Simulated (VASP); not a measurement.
Method: MS2 meta-GGA, VASP's PBE PAW potentials (set 64) (plane waves; VASP).

The input files of a VASP run:

INCAR:
```
SYSTEM = PtTe2
PREC = Accurate; ENCUT = 520; LREAL = F
LASPH = T
EDIFF = 1E-6; NELM = 100; ALGO = Normal
LMAXMIX = 6; LMIXTAU = T
ISMEAR = 1; SIGMA = 0.1
METAGGA = MS2
IBRION = 2; NSW = 60; ISIF = 3
EDIFFG = -0.02
LWAVE = F; LCHARG = F
```

File POSCAR:
```
PtTe2
1.0
  2.0183315439  -3.4958524016   0.0000000000
  2.0183315439   3.4958524016   0.0000000000
  0.0000000000   0.0000000000   5.1716246941
Te Pt
2 1
Cartesian
  2.0183315439   1.1652864644   1.3521832954
  2.0183315439  -1.1652864644   3.8194413987
  2.0183315439   3.4958524016   0.0000000000
```

File KPOINTS:
```
Automatic mesh
0
Gamma
8 8 6
0 0 0
```

POTCAR, in this order: Te Pt (PBE.64 set). Program: vasp_std.

Unless said otherwise, spin-orbit coupling is left out, though it shifts the bands of the heavy elements here.

Q: Predict the energy per atom (σ→0), volume per atom, band gap (on the k-mesh).

A: 
The energy per atom (σ→0) comes out as 4.334 eV/atom. Its zero is set by the potentials, which were made for PBE, so the positive sign under MS2 doesn't mean that the crystal is unbound. The band gap (on the k-mesh) is none (metal, semimetal or under 0.01 eV) and the volume per atom is 23.93 Å³/atom.

### OSZICAR
```
...
   6 F= 0.13000853E+02 E0= 0.13000725E+02  d E =-.264328E-03
       N       E                     dE             d eps       ncg     rms          rms(c)
DAV:   1     0.130007497882E+02   -0.10375E-03   -0.11039E-02  1528   0.710E-01    0.846E-02
DAV:   2     0.130007650925E+02    0.15304E-04   -0.92513E-04  1654   0.289E-01    0.518E-02
DAV:   3     0.130007832571E+02    0.18165E-04   -0.96425E-05  1745   0.107E-01    0.160E-02
DAV:   4     0.130007891345E+02    0.58774E-05   -0.30987E-05  1563   0.372E-02    0.119E-02
DAV:   5     0.130007885556E+02   -0.57884E-06   -0.12210E-06  1037   0.113E-02
   7 F= 0.13000789E+02 E0= 0.13000694E+02  d E =-.328545E-03
```

The compound is PtTe2 in the 1T layered structure. This run relaxes it. Symmetry was kept, so distortions that lower it aren't found. The start is the result of an earlier pass.
